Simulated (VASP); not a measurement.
A convergence study with VASP on CdSe (space group no. 186 when undisturbed): a few settings are varied, all else stays as given below, so the limit is that of these other settings. One atom is moved off its site, so that forces are finite.

```yaml
crystal:
  lattice:
    - [2.14355, -3.71274, 0.00000]
    - [2.14355, 3.71274, 0.00000]
    - [0.00000, 0.00000, 6.98897]
  atoms:
    - { symbol: Cd, position: [0.66667, 0.33333, 0.50715] }
    - { symbol: Cd, position: [0.33333, 0.66667, 0.00000] }
    - { symbol: Se, position: [0.66667, 0.33333, 0.87600] }
    - { symbol: Se, position: [0.33333, 0.66667, 0.37600] }
```

Calculation: PBEsol GGA, VASP's PBE PAW potentials (set 64) (plane waves; VASP 6.6.1). The last row used: 300 eV cut-off, 17×17×9 Γ-centred mesh shifted by (0.5, 0.5, 0.5), Fermi-Dirac smearing of 0.050 eV, potentials Cd Se.

```json
[
 {"setting": "2×2×1 mesh", "E (eV/atom)": "-3.1103", "pressure (GPa)": "0.63", "irreducible k-points": "2"},
 {"setting": "3×3×2 mesh", "E (eV/atom)": "-3.0989", "pressure (GPa)": "0.82", "irreducible k-points": "6"},
 {"setting": "4×4×2 mesh", "E (eV/atom)": "(withheld)", "pressure (GPa)": "0.94", "irreducible k-points": "10"},
 {"setting": "4×4×3 mesh", "E (eV/atom)": "-3.0882", "pressure (GPa)": "0.91", "irreducible k-points": "16"},
 {"setting": "5×5×3 mesh", "E (eV/atom)": "-3.0854", "pressure (GPa)": "0.94", "irreducible k-points": "24"},
 {"setting": "6×6×3 mesh", "E (eV/atom)": "(withheld)", "pressure (GPa)": "0.95", "irreducible k-points": "33"},
 {"setting": "6×6×4 mesh", "E (eV/atom)": "-3.0842", "pressure (GPa)": "0.95", "irreducible k-points": "42"},
 {"setting": "7×7×4 mesh", "E (eV/atom)": "-3.0840", "pressure (GPa)": "0.96", "irreducible k-points": "56"},
 {"setting": "8×8×4 mesh", "E (eV/atom)": "-3.0839", "pressure (GPa)": "0.96", "irreducible k-points": "72"},
 {"setting": "9×9×5 mesh", "E (eV/atom)": "-3.0839", "pressure (GPa)": "0.96", "irreducible k-points": "115"},
 {"setting": "10×10×6 mesh", "E (eV/atom)": "-3.0838", "pressure (GPa)": "0.96", "irreducible k-points": "165"},
 {"setting": "12×12×6 mesh", "E (eV/atom)": "-3.0838", "pressure (GPa)": "0.96", "irreducible k-points": "234"},
 {"setting": "13×13×7 mesh", "E (eV/atom)": "-3.0838", "pressure (GPa)": "0.96", "irreducible k-points": "322"},
 {"setting": "14×14×8 mesh", "E (eV/atom)": "-3.0838", "pressure (GPa)": "0.96", "irreducible k-points": "420"},
 {"setting": "16×16×9 mesh", "E (eV/atom)": "-3.0838", "pressure (GPa)": "0.96", "irreducible k-points": "616"},
 {"setting": "17×17×9 mesh", "E (eV/atom)": "-3.0838", "pressure (GPa)": "0.96", "irreducible k-points": "693"}
]
```

Q: What belongs in the gaps?

A: 
- 6×6×3 mesh, E (eV/atom): -3.0847
- 4×4×2 mesh, E (eV/atom): -3.0870

Left out are rungs that failed or repeat a setting and relaxations that didn't move; long series are thinned to 24 rows.

The structure is a typed CdSe crystal (space group no. 186). The cell was not relaxed at this level, it is distorted from the ideal structure.
